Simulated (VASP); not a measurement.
Calculation: PW91 GGA, VASP's PBE PAW potentials (set 64) (plane waves; VASP).

The input files of a VASP run:

**KPOINTS**
```
k-points along high-symmetry lines
10
Line-mode
Reciprocal
  0.000000   0.000000   0.000000 ! GAMMA
  0.000000   0.500000   0.000000 ! X

  0.000000   0.500000   0.000000 ! X
  0.500000   0.500000   0.000000 ! M

  0.500000   0.500000   0.000000 ! M
  0.000000   0.000000   0.000000 ! GAMMA

  0.000000   0.000000   0.000000 ! GAMMA
  0.000000   0.000000   0.500000 ! Z

  0.000000   0.000000   0.500000 ! Z
  0.000000   0.500000   0.500000 ! R

  0.000000   0.500000   0.500000 ! R
  0.500000   0.500000   0.500000 ! A

  0.500000   0.500000   0.500000 ! A
  0.000000   0.000000   0.500000 ! Z

  0.000000   0.500000   0.000000 ! X
  0.000000   0.500000   0.500000 ! R

  0.500000   0.500000   0.000000 ! M
  0.500000   0.500000   0.500000 ! A
```

### POSCAR
```
ZnF2
1
    4.7909315123    -0.0000000000     0.0000000000
   -0.0000000000     4.7909315123     0.0000000000
    0.0000000000     0.0000000000     3.1783091087
Zn F
2 4
Direct
  0.0000000000   1.0000000000   0.0000000000
  0.5000000000   0.5000000000   0.5000000000
  0.3041467770   0.3041467770   0.0000000000
  0.8041467770   0.1958532230   0.5000000000
  0.1958532230   0.8041467770   0.5000000000
  0.6958532230   0.6958532230   0.0000000000
```

### INCAR
```
! general
SYSTEM  = ZnF2
PREC    = Accurate
ENCUT   = 520
LREAL   = .FALSE.
LASPH   = .TRUE.
ICHARG  = 11

! electronic loop
EDIFF   = 1E-7
NELM    = 100
ALGO    = Normal
LMAXMIX = 4

! smearing
ISMEAR  = 0
SIGMA   = 0.05

! functional
GGA     = 91

! output
LWAVE   = .FALSE.
LCHARG  = .FALSE.
LORBIT  = 11
```

POTCAR, in this order: Zn F (PBE.64 set). Program: vasp_std. Read from the step before: CHGCAR.

What VASP printed:

**OSZICAR**
```
       N       E                     dE             d eps       ncg     rms          rms(c)
DAV:   1     0.591379063742E+03    0.59138E+03   -0.27587E+04  5611   0.229E+03
DAV:   2     0.425140479832E+02   -0.54887E+03   -0.52736E+03  6339   0.542E+02
DAV:   3    -0.219627197188E+02   -0.64477E+02   -0.64076E+02  6476   0.189E+02
DAV:   4    -0.233869668726E+02   -0.14242E+01   -0.14229E+01  6224   0.315E+01
DAV:   5    -0.234004714325E+02   -0.13505E-01   -0.13502E-01  6469   0.279E+00
DAV:   6    -0.234006913143E+02   -0.21988E-03   -0.21988E-03  6357   0.316E-01
DAV:   7    -0.234006964131E+02   -0.50988E-05   -0.50987E-05  6539   0.413E-02
DAV:   8    -0.234006965612E+02   -0.14811E-06   -0.14811E-06  6029   0.626E-03
DAV:   9    -0.234006965660E+02   -0.47457E-08   -0.47357E-08  4601   0.101E-03
   1 F= -.23400697E+02 E0= -.23400697E+02  d E =-.120008E-14
```

OUTCAR:
```
 val. band max:       -1.7856397424   @ k =   0.0000   0.0000   0.0000

 cond. band min:       1.6957846288   @ k =   0.0000   0.0000   0.0000



 k-point     1 :       0.0000    0.0000    0.0000
  band No.  band energies     occupation
      1     -23.1352      2.00000
      2     -22.4450      2.00000
      3     -22.4450      2.00000
      4     -22.4196      2.00000
      5      -7.5177      2.00000
      6      -6.7612      2.00000
      7      -6.0662      2.00000
      8      -6.0662      2.00000
      9      -5.9169      2.00000
     10      -4.7610      2.00000
     11      -4.7606      2.00000
     12      -4.7606      2.00000
     13      -4.6993      2.00000
     14      -4.6553      2.00000
     15      -4.6553      2.00000
     16      -4.6345      2.00000
     17      -4.5929      2.00000
     18      -4.2407      2.00000
     19      -3.5422      2.00000
     20      -3.2664      2.00000
     21      -3.0247      2.00000
     22      -3.0247      2.00000
     23      -2.6853      2.00000
     24      -2.0353      2.00000
     25      -2.0353      2.00000
     26      -1.7856      2.00000
     27       1.6958      0.00000
     28       7.2656      0.00000
     29       7.8908      0.00000
     30       7.8908      0.00000
     31      11.6784      0.00000

 k-point     2 :       0.0000    0.0556    0.0000
  band No.  band energies     occupation
      1     -23.1309      2.00000
      2     -22.4628      2.00000
      3     -22.4441      2.00000
      4     -22.4077      2.00000
      5      -7.5036      2.00000
      6      -6.7562      2.00000
      7      -6.0656      2.00000
      8      -6.0650      2.00000
      9      -5.9091      2.00000
     10      -4.8661      2.00000
     11      -4.8487      2.00000
     12      -4.7244      2.00000
     13      -4.7242      2.00000
     14      -4.6617      2.00000
     15      -4.6509      2.00000
     16      -4.5575      2.00000
     17      -4.5262      2.00000
     18      -4.2205      2.00000
...
```

The density is held fixed in this step, so its total energy and stress have no physical meaning.

The compound is ZnF2 in the rutile structure. It was relaxed first, which changed the volume by +6 %.
